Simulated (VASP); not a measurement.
# Ga3Ni2 in VASP: single point with PBE

Aim: the single point of Ga3Ni2 with PBE.

Everything below comes from runs of VASP 6.6.1. Logs are shortened: lines on timing, memory, paths and dates and some standing lists are left out, and cuts for length are marked.

### Step 1. The cell of the first run

The cell holds a disordered packing, 20 atoms: a = 6.477 Å, b = 7.213 Å, c = 6.551 Å, α = 90.23°, β = 88.32°, γ = 91.75°.

### Step 2. Single point, PBE

INCAR reads:

```
SYSTEM = Ga3Ni2
  ALGO = Normal
  EDIFF = 1E-6
  ENCUT = 520
  GGA = PE
  GGA_COMPAT = .False.
  ISIF = 2
  ISMEAR = -1
  ISYM = 0
  LASPH = .True.
  LCHARG = .False.
  LREAL = .False.
  LWAVE = .False.
  NBANDS = 134
  NELM = 120
  PREC = Accurate
  SIGMA = 0.05
```

KPOINTS reads:

```
Automatic mesh
0
Gamma
  1 1 1
  0.25 0.25 0.25
```

POSCAR reads:

```
Ga3Ni2
1.0
    6.4753840000     -0.1039240000      0.0951880000
   -0.1039240000      7.2123660000     -0.0131580000
    0.0951880000     -0.0131580000      6.5500290000
Ga Ni
12 8
Direct
    0.4302944858      0.4290705663      0.6594497275
    0.0996910473      0.9598120408      0.1215562275
    0.4973568884      0.0571595438      0.5447053284
    0.7628257559      0.3038836095      0.5842764425
    0.5618847527      0.3250013595      1.0219975640
    0.9425246529      0.2869957092      0.1698710422
    0.5010791019      0.9034644510      0.8952078025
    0.1336678115      0.2060489584      0.7529417993
    0.9189964090      0.7251662086      0.4449250998
    0.7346839772      0.6898410954      0.1145435892
    0.3581472950      0.5920393517      0.2855594577
    0.1374587845      0.5902262858      0.9591677794
    0.9471917045      0.0716144874      0.4548520349
    0.1912353366      0.8385097002      0.6991116835
    0.3235140281      0.2337019155      0.2876484053
    0.8745470836      0.9444496855      0.8524372459
    0.5577193642      0.7420493439      0.5592058744
    0.6703043605      0.0314920745      0.1836644450
    0.0706693426      0.4505126784      0.4838944946
    0.8403045893      0.5751711623      0.7755830072
```

Potentials or basis: VASP PAW PBE potentials, release 64 (Ga_d, Ni).

Started as:

```
cat potpaw_PBE.64/Ga_d/POTCAR potpaw_PBE.64/Ni/POTCAR > POTCAR
mpirun -np 1 vasp_std > vasp.out
```

OUTCAR:

```text
SYSTEM = Ga3Ni2
   EDIFF = 1E-6
   ENCUT = 520
   GGA = PE
   ISIF = 2
   ISMEAR = -1
   ISYM = 0
   LASPH = .True.
   LREAL = .False.
   NELM = 120
   PREC = Accurate

 ion  position               nearest neighbor table
   1  0.430  0.429  0.659-   4 2.40  17 2.46   8 2.53  19 2.64   5 2.66  11 2.78   3 2.83  15 2.90
                            20 2.95
   2  0.100  0.960  0.122-  16 2.32  13 2.51   6 2.61  15 2.66  18 2.86  12 2.88   9 2.91  14 2.95

   3  0.497  0.057  0.545-  17 2.32  15 2.44   4 2.45   7 2.55  18 2.60  14 2.67   1 2.83   8 2.92
                            13 2.95
   4  0.763  0.304  0.584-  13 2.24  19 2.31  20 2.37   1 2.40   3 2.45   8 2.78
   5  0.562  0.325  0.022-  15 2.37  18 2.50   1 2.66   6 2.70  10 2.90  11 2.90  20 2.96
   6  0.943  0.287  0.170-  13 2.43  18 2.51  19 2.52   2 2.61  15 2.65   5 2.70  12 2.84
   7  0.501  0.903  0.895-  18 2.38  16 2.44  14 2.45  17 2.51   3 2.55  10 2.65
   8  0.134  0.206  0.753-  13 2.50   1 2.53  19 2.55  16 2.56  14 2.71   4 2.78   3 2.92
   9  0.919  0.725  0.445-  19 2.26  17 2.44  20 2.46  13 2.50  10 2.51  14 2.57   2 2.91
  10  0.735  0.690  0.115-  20 2.45   9 2.51  18 2.55  16 2.64   7 2.65  11 2.73  12 2.88   5 2.90

  11  0.358  0.592  0.286-  19 2.44  17 2.47  15 2.59  12 2.61  10 2.73   1 2.78   5 2.90
  12  0.137  0.590  0.959-  20 2.30  14 2.49  11 2.61   6 2.84   2 2.88  10 2.88
  13  0.947  0.072  0.455-   4 2.24   6 2.43   9 2.50   8 2.50   2 2.51  18 2.57  16 2.79  19 2.83
                            15 2.86  14 2.87   3 2.95
  14  0.191  0.839  0.699-  16 2.40   7 2.45  12 2.49   9 2.57  17 2.63   3 2.67   8 2.71  13 2.87
                             2 2.95  20 2.95
  15  0.324  0.234  0.288-   5 2.37   3 2.44  11 2.59  19 2.61   6 2.65   2 2.66  18 2.78  13 2.86
                             1 2.90
  16  0.875  0.944  0.852-   2 2.32  14 2.40   7 2.44   8 2.56  18 2.59  10 2.64  20 2.71  13 2.79

  17  0.558  0.742  0.559-   3 2.32   9 2.44   1 2.46  11 2.47   7 2.51  14 2.63  20 2.67
  18  0.670  0.031  0.184-   7 2.38   5 2.50   6 2.51  10 2.55  13 2.57  16 2.59   3 2.60  15 2.78
                             2 2.86
  19  0.071  0.451  0.484-   9 2.26   4 2.31  11 2.44   6 2.52   8 2.55  20 2.57  15 2.61   1 2.64
                            13 2.83
  20  0.840  0.575  0.776-  12 2.30   4 2.37  10 2.45   9 2.46  19 2.57  17 2.67  16 2.71   1 2.95
                            14 2.95   5 2.96

IMPORTANT INFORMATION: All symmetrisations will be switched off!
NOSYMM: (Re-)initialisation of all symmetry stuff for point group C_1.

----------------------------------------------------------------------------------------

                                     Primitive cell

  volume of cell :     305.7680

  direct lattice vectors                    reciprocal lattice vectors
     6.475384000 -0.103924000  0.095188000     0.154499599  0.002222118 -0.002240795
    -0.103924000  7.212366000 -0.013158000     0.002222118  0.138683224  0.000246300
     0.095188000 -0.013158000  6.550029000    -0.002240795  0.000246300  0.152704139

  length of vectors
     6.476917392  7.213126690  6.550733836     0.154531825  0.138701244  0.152720777

  position of ions in fractional coordinates (direct lattice)
     0.430294486  0.429070566  0.659449727
     0.099691047  0.959812041  0.121556228
     0.497356888  0.057159544  0.544705328
     0.762825756  0.303883609  0.584276442
     0.561884753  0.325001359  0.021997564
     0.942524653  0.286995709  0.169871042
[... 12 lines left out ...]
     0.070669343  0.450512678  0.483894495
     0.840304589  0.575171162  0.775583007

  ion indices of the primitive-cell ions
   primitive index   ion index
                 1           1
                 2           2
                 3           3
                 4           4
                 5           5
                 6           6
[... 12 lines left out ...]
                19          19
                20          20

----------------------------------------------------------------------------------------

 KPOINTS: Automatic mesh

Automatic generation of k-mesh.
 Grid dimensions read from file:
 generate k-points for:    1    1    1

 Generating k-lattice:

  Cartesian coordinates                     Fractional coordinates (reciprocal lattice)
     0.154499599  0.002222118 -0.002240795     1.000000000  0.000000000 -0.000000000
     0.002222118  0.138683224  0.000246300    -0.000000000  1.000000000  0.000000000
    -0.002240795  0.000246300  0.152704139     0.000000000  0.000000000  1.000000000

  Length of vectors
     0.154531825  0.138701244  0.152720777

  Shift w.r.t. Gamma in fractional coordinates (k-lattice)
     0.250000000  0.250000000  0.250000000

 Subroutine IBZKPT returns following result:
 ===========================================

 Found      1 irreducible k-points:

 Following reciprocal coordinates:
            Coordinates               Weight
  0.250000  0.250000  0.250000      2.000000
   k-points           NKPTS =      1   k-points in BZ     NKDIM =      1   number of bands    NBANDS=    134
   number of dos      NEDOS =    301   number of ions     NIONS =     20
   total plane-waves  NPLWV = 129600
   dimension x,y,z NGX =    48 NGY =   54 NGZ =   50
   dimension x,y,z NGXF=    96 NGYF=  108 NGZF=  100
   ions per type =              12   8
   NGX,Y,Z   is equivalent  to a cutoff of  12.32, 12.45, 12.69 a.u.
   NGXF,Y,Z  is equivalent  to a cutoff of  24.64, 24.89, 25.38 a.u.
 SYSTEM =  Ga3Ni2
   PREC   = accura    normal or accurate (medium, high low for compatibility)
   ISTART =      0    job   : 0-new  1-cont  2-samecut
   ICHARG =      2    charge: 1-file 2-atom 10-const
   ISPIN  =      1    spin polarized calculation?
   LNONCOLLINEAR =      F non collinear calculations
   LSORBIT =      F    spin-orbit coupling
   LASPH  =      T    aspherical Exc in radial PAW
   ENCUT  =  520.0 eV  38.22 Ry    6.18 a.u.  12.04 13.41 12.18*2*pi/ulx,y,z
   NELM   =    120;   NELMIN=  2; NELMDL= -5     # of ELM steps
   EDIFF  = 0.1E-05   stopping-criterion for ELM
   LREAL  =      F    real-space projection
   EDIFFG = 0.1E-04   stopping-criterion for IOM
   NSW    =      0    number of steps for IOM
   IBRION =     -1    ionic relax: 0-MD 1-quasi-New 2-CG
   NFREE  =      0    steps in history (QN), initial steepest desc. (CG)
   ISIF   =      2    stress and relaxation
   ISYM   =      0    0-nonsym 1-usesym 2-fastsym
   POTIM  = 0.5000    time-step for ionic-motion
   TEBEG  =    0.0;   TEEND  =   0.0 temperature during run
   PSTRESS=    0.0 pullay stress
   NELECT =     236.0000    total number of electrons
   NUPDOWN=      -1.0000    fix difference up-down
   EMIN   =  10.00;   EMAX   =-10.00  energy-range for DOS
   EFERMI =   0.00;   METHOD = LEGACY
   ISMEAR =    -1;   SIGMA  =   0.05  broadening in eV -4-tet -1-fermi 0-gaus
   EFERMI_NEDOS =   21; number of points for ismear=-14 and -15
   IALGO  =     38    algorithm
   IMIX   =      4    mixing-type and parameters
     AMIX     =   0.40;   BMIX     =  1.00
     AMIX_MAG =   1.60;   BMIX_MAG =  1.00
  volume/ion in A,a.u.               =      15.29       103.17
  Fermi-wavevector in a.u.,A,eV,Ry     =   1.501694  2.837790 30.682298  2.255085
  Thomas-Fermi vector in A             =   2.613031
   LORBIT       =      0    0 simple, 1 ext, 2 COOP (PROOUT), +10 PAW based schemes
   GGA     = PE    functional components
   LHFCALC =     F    Hartree Fock is set to
   AEXX    =    0.0000 exact exchange contribution
   IVDW    =     0    specifies the selected vdW correction
   LEPSILON=     F    determine dielectric tensor
   LRPA    =     F    only Hartree local field effects (RPA)
 non-spin polarized calculation
  energy-cutoff  :      520.00
  volume of cell :      305.77
 maximum number of plane-waves:      8232
 NGX is ok and might be reduce to    48
   NGX = 25   NGY = 27   NGZ = 25

 number of electron     236.0000016 magnetization

 Free energy of the ion-electron system (eV)
  ---------------------------------------------------
  ext. energy  EPLUGINS =         0.00000000
  ---------------------------------------------------
  free energy    TOTEN  =       -80.91104706 eV

  energy without entropy =      -80.90181467  energy(sigma->0) =      -80.90643086

 E-fermi :   6.7328     XC(G=0): -11.7087

 val. band max:        6.4900895148   @ k =   0.2500   0.2500   0.2500
 cond. band min:       6.9753829862   @ k =   0.2500   0.2500   0.2500
 fundamental gap:      0.4852934714
 Fermi energy:         6.7327645236

 k-point     1 :       0.2500    0.2500    0.2500
  band No.  band energies     occupation
      1      -8.6404      2.00000
      2      -8.5889      2.00000
      3      -8.5106      2.00000
      4      -8.5066      2.00000
      5      -8.4782      2.00000
      6      -8.4627      2.00000
[... 122 lines left out ...]
    129       9.2947      0.00000
    130       9.6500      0.00000
 [bands above 130 left out]

------------------------ aborting loop because EDIFF is reached ----------------------------------------

  FORCE on cell =-STRESS in cart. coord.  units (eV):
  Direction    XX          YY          ZZ          XY          YZ          ZX
  --------------------------------------------------------------------------------------
  -------------------------------------------------------------------------------------
  Total        2.4511687     -4.2628717     -2.8332485    -13.6849162     -9.7078108     -3.7331789
  in kB       12.8437471    -22.3367926    -14.8457866    -71.7068575    -50.8674366    -19.5612839
  external PRESSURE =      -8.1129440 kB  Pullay stress =       0.0000000 kB

 VOLUME and BASIS-vectors are now :
 -----------------------------------------------------------------------------
  energy-cutoff  :      520.00
  volume of cell :      305.77
      direct lattice vectors                 reciprocal lattice vectors
     6.475384000 -0.103924000  0.095188000     0.154499599  0.002222118 -0.002240795
    -0.103924000  7.212366000 -0.013158000     0.002222118  0.138683224  0.000246300
     0.095188000 -0.013158000  6.550029000    -0.002240795  0.000246300  0.152704139

 POSITION                                       TOTAL-FORCE (eV/Angst)
 -----------------------------------------------------------------------------------
      2.80450      3.04122      4.35473        -0.893395      0.787443     -0.254996
      0.55736      6.91056      0.79306         0.847580      0.152394      0.163654
      3.26649      0.35340      3.61443        -0.568021     -0.263950     -1.157733
      4.96363      2.10476      3.89564         0.091576      0.489481      0.185291
      3.60674      2.28535      0.19329        -0.000749     -0.340731      0.236649
      6.08955      1.96973      1.19860         0.316110      0.527353     -0.067490
[... 12 lines left out ...]
      0.45685      3.23555      3.17032         1.188545     -0.781788      0.040632
      5.45535      4.05081      5.15251        -0.768862      0.457162      0.086200
 -----------------------------------------------------------------------------------
    total drift:                               -0.001765      0.001480      0.001264

  FREE ENERGIE OF THE ION-ELECTRON SYSTEM (eV)
  ---------------------------------------------------
  free  energy   TOTEN  =       -80.9110470616 eV

  energy  without entropy=      -80.9018146651  energy(sigma->0) =      -80.90643086
```

It took 2.3 min on 1 thread of Intel Xeon 8481C, shared host; peak memory 0.35 GiB.

What came out:

```
Free energy   : -80.9110 eV
Pressure      : -0.8 GPa
Largest force : 1.558 eV/Å
```

Forces on the atoms (eV/Å):
```
Ga  -0.893  0.787 -0.255
Ga   0.848  0.152  0.164
Ga  -0.568 -0.264 -1.158
Ga   0.092  0.489  0.185
Ga  -0.001 -0.341  0.237
Ga   0.316  0.527 -0.067
Ga  -0.408 -0.152  0.433
Ga  -0.179 -0.764  0.199
Ga   0.231  1.055  0.780
Ga  -0.266  0.254 -0.389
Ga  -0.194  0.061  0.000
Ga   0.505  0.097  0.138
Ni   0.852 -1.278  0.258
Ni   0.308  0.182 -0.302
Ni  -0.365 -0.398  0.166
Ni  -0.219  0.014 -0.800
Ni   0.059 -0.306 -0.055
Ni  -0.536  0.208  0.339
Ni   1.189 -0.782  0.041
Ni  -0.769  0.457  0.086
```

Stress tensor (GPa, compression positive):
```
 1.28 -7.17 -1.96
-7.17 -2.23 -5.09
-1.96 -5.09 -1.48
```

Levels at points of the mesh, in eV from the Fermi level:
```csv
k point,band 115,band 116,band 117,band 118,band 119,band 120,band 121,band 122
"(0.25, 0.25, 0.25)",-0.65,-0.58,-0.48,-0.24,0.24,0.48,0.74,0.93
```

Caveat: the k points lie up to 0.97 Å⁻¹ apart, too coarse for converged energies, forces and pressures; the atoms stand as in a frame of molecular dynamics. Spin polarisation is off, so any magnetic state and its effect on volume and gap are missing.
